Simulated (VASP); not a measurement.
These are optB88-vdW, VASP's PBE PAW potentials (set 64) (plane waves; VASP) values and carry that method's errors.

The input files of a VASP run:

POSCAR:
```
ZrS2
1
    1.8399217282    -3.1868379377     0.0000000000
    1.8399217282     3.1868379377     0.0000000000
    0.0000000000     0.0000000000     5.8271646462
Zr S
1 2
Direct
  0.0000000000   0.0000000000   0.0000000000
  0.3333330000   0.6666670000   0.2497033571
  0.6666670000   0.3333330000   0.7502966429
```

### INCAR
```
AGGAC = 0.0
NELM = 100   # most electronic steps
PARAM1 = 0.1833333333
LUSE_VDW = .True.
ENCUT = 520   # plane-wave cut-off (eV)
PREC = Accurate
LREAL = .False.
PARAM2 = 0.22
SYSTEM = ZrS2
LEFG = .True.
LCHARG = .True.
ALGO = Normal   # blocked Davidson
ISMEAR = -5   # tetrahedra, Bloechl
LORBIT = 11
EDIFF = 1E-7   # SCF stop (eV)
LWAVE = .False.
GGA = BO
LMAXMIX = 4
NEDOS = 601
LASPH = .True.   # aspherical one-centre terms
ISIF = 2   # forces and stress, cell fixed
```

File KPOINTS:
```
Automatic mesh
0
Gamma
8 8 5
0 0 0
```

POTCAR, in this order: Zr_sv S (PBE.64 set). Program: vasp_std.

Output

File OSZICAR:
```
       N       E                     dE             d eps       ncg     rms          rms(c)
DAV:   1     0.181760608191E+03    0.18176E+03   -0.12252E+04  1280   0.139E+03
DAV:   2    -0.818482733415E+01   -0.18995E+03   -0.18807E+03  1704   0.317E+02
DAV:   3    -0.179370476472E+02   -0.97522E+01   -0.97390E+01  2264   0.675E+01
DAV:   4    -0.181175992833E+02   -0.18055E+00   -0.18052E+00  1768   0.846E+00
DAV:   5    -0.181234423241E+02   -0.58430E-02   -0.58429E-02  2088   0.115E+00    0.158E+01
DAV:   6    -0.158695485863E+02    0.22539E+01   -0.10121E+01  1488   0.170E+01    0.801E+00
DAV:   7    -0.158294908021E+02    0.40058E-01   -0.62879E-01  1960   0.485E+00    0.404E+00
DAV:   8    -0.158356359413E+02   -0.61451E-02   -0.96673E-02  1824   0.216E+00    0.695E-01
DAV:   9    -0.158364670876E+02   -0.83115E-03   -0.12391E-02  1744   0.768E-01    0.484E-01
DAV:  10    -0.158367621629E+02   -0.29508E-03   -0.13156E-03  1848   0.290E-01    0.153E-01
DAV:  11    -0.158367509741E+02    0.11189E-04   -0.93565E-05  1600   0.684E-02    0.576E-02
DAV:  12    -0.158367692322E+02   -0.18258E-04   -0.38374E-05  1840   0.503E-02    0.203E-02
DAV:  13    -0.158367690128E+02    0.21945E-06   -0.11244E-06  1800   0.617E-03    0.113E-02
DAV:  14    -0.158367690083E+02    0.44904E-08   -0.40323E-07  1696   0.513E-03
   1 F= -.15836769E+02 E0= -.15836769E+02  d E =0.000000E+00
```

File OUTCAR:
```
------------------------ aborting loop because EDIFF is reached ----------------------------------------
  FORCE on cell =-STRESS in cart. coord.  units (eV):
  Direction    XX          YY          ZZ          XY          YZ          ZX
  --------------------------------------------------------------------------------------
  Total       -0.0340884     -0.0340884      0.0775608      0.0000000      0.0000000      0.0000000
  in kB       -0.7992280     -0.7992280      1.8184708      0.0000000      0.0000000      0.0000000
  external PRESSURE =       0.0733383 kB  Pullay stress =       0.0000000 kB
  volume of cell :       68.34
      direct lattice vectors                 reciprocal lattice vectors
     1.839921728 -3.186837938  0.000000000     0.271750690 -0.156895333  0.000000000
     1.839921728  3.186837938  0.000000000     0.271750690  0.156895333  0.000000000
     0.000000000  0.000000000  5.827164646     0.000000000  0.000000000  0.171610047
 POSITION                                       TOTAL-FORCE (eV/Angst)
 -----------------------------------------------------------------------------------
      0.00000      0.00000      0.00000         0.000000     -0.000000      0.000000
      1.83992      1.06228      1.45506        -0.000000      0.000000      0.000428
      1.83992     -1.06228      4.37210         0.000000     -0.000000     -0.000428
 -----------------------------------------------------------------------------------
    total drift:                                0.000000     -0.000000      0.000000
  FREE ENERGIE OF THE ION-ELECTRON SYSTEM (eV)
  ---------------------------------------------------
  free  energy   TOTEN  =       -15.8367690083 eV

  energy  without entropy=      -15.8367690083  energy(sigma->0) =      -15.83676901

 total charge

# of ion       s       p       d       tot
------------------------------------------
    1        2.170   6.016   1.436   9.622
    2        1.351   2.416   0.000   3.768
    3        1.351   2.416   0.000   3.768
--------------------------------------------------
tot          4.872  10.849   1.436  17.157

 Electric field gradients after diagonalization (V/A^2)
 (convention: |V_zz| > |V_xx| > |V_yy|)
----------------------------------------------------------------------
 ion       V_xx      V_yy      V_zz     asymmetry (V_yy - V_xx)/ V_zz
----------------------------------------------------------------------
   1       5.552     5.552   -11.104       0.000
   2      -0.231    -0.230     0.462       0.002
   3      -0.231    -0.230     0.462       0.002
```
(Selected blocks of OUTCAR.)

The compound is ZrS2 in the 1T layered structure. It was relaxed first.
